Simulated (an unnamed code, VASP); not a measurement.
# WAu: VASP beside the unnamed code

Contents of INCAR:

```
ALGO = Fast
EDIFF = 1E-6
EDIFFG = -0.01
ENCUT = 600
GGA = PE
IBRION = 2
ISIF = 3
ISMEAR = -1
LASPH = True
LCHARG = False
LREAL = False
LWAVE = False
NELM = 60
NSW = 60
PREC = Accurate
SIGMA = 0.05
```

KPOINTS

```
k-points
0
Gamma
  8 8 8
```

POSCAR

```
WAu
1.0
    0.0000000000      2.9092100000      2.9092100000
    2.9092100000      0.0000000000      2.9092100000
    2.9092100000      2.9092100000      0.0000000000
W Au
1 1
Direct
    0.0000000000      0.0000000000      0.0000000000
    0.7500000000      0.7500000000      0.7500000000
```

The input input.yaml:

```yaml
crystal:
  lattice:
    - [0.0, 2.90921, 2.90921]
    - [2.90921, 0.0, 2.90921]
    - [2.90921, 2.90921, 0.0]
  atoms:
    - { symbol: W, position: [0.0, 0.0, 0.0] }
    - { symbol: Au, position: [0.75, 0.75, 0.75] }
hamiltonian:
  xc: pbe
  pseudopotentials: { kind: paw }
kpoints:
  mp_grid: { grid: [8, 8, 8] }
scf:
  occupations: { method: fermi_dirac, width: 0.05 }
output:
  forces: true
  stress: true
  eigenvalues: true
  write_density: true
  write_potential: true
  elf: true
  volumetric_format: npy
relax:
  f_tol: 0.01
  max_steps: 40
  cell: { stress_tol: 0.05 }
```

The cell was built by a generator and needn't be a form met in nature.

Alike in both runs: task relaxation of cell and atoms; functional PBE; k mesh 8 × 8 × 8; occupations fermi-dirac, width 0.05 eV; no spin polarisation.

|  | VASP | unnamed code |
| --- | --- | --- |
| version | VASP 6.6.1 | unnamed code |
| potentials or method | VASP PAW PBE potentials, release 64 (W_sv, Au) | unnamed-code PAW |
| plane-wave cutoff (eV) | 600 | 420 |
| valence electrons in the cell | 25 | 33 |

```csv
,VASP,unnamed code,unnamed code less VASP
"gap on the k mesh at the Fermi level, each at its own relaxed structure (eV)",none,none,-
relaxed volume (Å³/atom),24.64,24.62,-0.019
relaxed cell length with the largest relative difference (Å),4.115,4.114,-0.0011
```

A gap of «none» marks a metal or a gap that the smearing closes. The two sets of potentials don't hold the same shells in valence.

Caveats: the plane-wave basis is chosen anew once the cell has moved, so the energies of steps on either side of that aren't comparable (unnamed code). The runs have no spin-orbit coupling, so splittings on Au, W are missing.

Time and hardware:

|  | VASP | unnamed code |
| --- | --- | --- |
| wall time | not given | 3.7 s |
| run on | 1 core | 2 threads |
| processor | Intel Xeon 6975P-C (Granite Rapids) | Arm Neoverse V1 |
| launch command | `mpirun -np 1 vasp_std > vasp.out` | `dft run input.yaml --threads 2 --pin off --max-ram 5632MiB --backend cpu --events-out ev --progress --plain --runs-dir out` |

Each run was timed once on a host shared with other jobs, which can slow it. The unnamed code's time covers its whole relaxation, of 2 steps. The unnamed code was a development build. These times show the scale of the cost.
